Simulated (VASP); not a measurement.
A convergence study with VASP on La (space group no. 194 when undisturbed): a few settings are varied, all else stays as given below, so the limit is that of these other settings. One atom is moved off its site, so that forces are finite.

```xyz
4
Lattice="1.8756 -3.2486 0.0000 1.8756 3.2486 0.0000 0.0000 0.0000 12.0992" Properties=species:S:1:pos:R:3 pbc="T T T"
La     0.0000     0.0000     6.0996
La     0.0000     0.0000     0.0000
La     1.8756     1.0829     3.0248
La     1.8756    -1.0829     9.0744
```

These are PBEsol GGA, VASP's PBE PAW potentials (set 64) (plane waves; VASP) values and carry that method's errors. The last row used: 300 eV cut-off, 13×13×4 Γ-centred mesh shifted by (0.5, 0.5, 0.5), Fermi-Dirac smearing of 0.10 eV, potentials La.

```json
[
 {"setting": "2×2×1 mesh", "E (eV/atom)": "-4.8526", "pressure (GPa)": "0.97", "largest force (eV/Å)": "0.058", "irreducible k-points": "2"},
 {"setting": "3×3×1 mesh", "E (eV/atom)": "-5.3601", "pressure (GPa)": "-1.69", "largest force (eV/Å)": "0.053", "irreducible k-points": "4"},
 {"setting": "4×4×1 mesh", "E (eV/atom)": "-5.4247", "pressure (GPa)": "-2.63", "largest force (eV/Å)": "0.120", "irreducible k-points": "6"},
 {"setting": "4×4×2 mesh", "E (eV/atom)": "-5.3469", "pressure (GPa)": "-2.08", "largest force (eV/Å)": "0.097", "irreducible k-points": "10"},
 {"setting": "5×5×2 mesh", "E (eV/atom)": "-5.3334", "pressure (GPa)": "-1.94", "largest force (eV/Å)": "0.096", "irreducible k-points": "15"},
 {"setting": "6×6×2 mesh", "E (eV/atom)": "-5.3251", "pressure (GPa)": "-1.93", "largest force (eV/Å)": "0.094", "irreducible k-points": "21"},
 {"setting": "7×7×2 mesh", "E (eV/atom)": "-5.3249", "pressure (GPa)": "-1.89", "largest force (eV/Å)": "0.085", "irreducible k-points": "28"},
 {"setting": "8×8×3 mesh", "E (eV/atom)": "-5.3282", "pressure (GPa)": "-1.93", "largest force (eV/Å)": "0.086", "irreducible k-points": "56"},
 {"setting": "9×9×3 mesh", "E (eV/atom)": "-5.3286", "pressure (GPa)": "-1.94", "largest force (eV/Å)": "0.088", "irreducible k-points": "70"},
 {"setting": "10×10×3 mesh", "E (eV/atom)": "-5.3285", "pressure (GPa)": "-1.95", "largest force (eV/Å)": "0.089", "irreducible k-points": "85"},
 {"setting": "11×11×3 mesh", "E (eV/atom)": "-5.3282", "pressure (GPa)": "-1.94", "largest force (eV/Å)": "0.088", "irreducible k-points": "102"},
 {"setting": "12×12×4 mesh", "E (eV/atom)": "-5.3285", "pressure (GPa)": "-1.93", "largest force (eV/Å)": "0.088", "irreducible k-points": "156"},
 {"setting": "13×13×4 mesh", "E (eV/atom)": "-5.3288", "pressure (GPa)": "-1.93", "largest force (eV/Å)": "0.088", "irreducible k-points": "182"}
]
```

The coarsest meshes don't approach the limit steadily: at 4×4×1 the energy lies below that of both neighbouring rows and of the densest mesh.

VASP warned of too few bands at 3×3×1 mesh; 8×8×3 mesh; 9×9×3 mesh; 13×13×4 mesh.

Left out are rungs that failed or repeat a setting and relaxations that didn't move; long series are thinned to 24 rows.

The structure is a typed La crystal (space group no. 194). The cell was not relaxed at this level, it is distorted from the ideal structure.
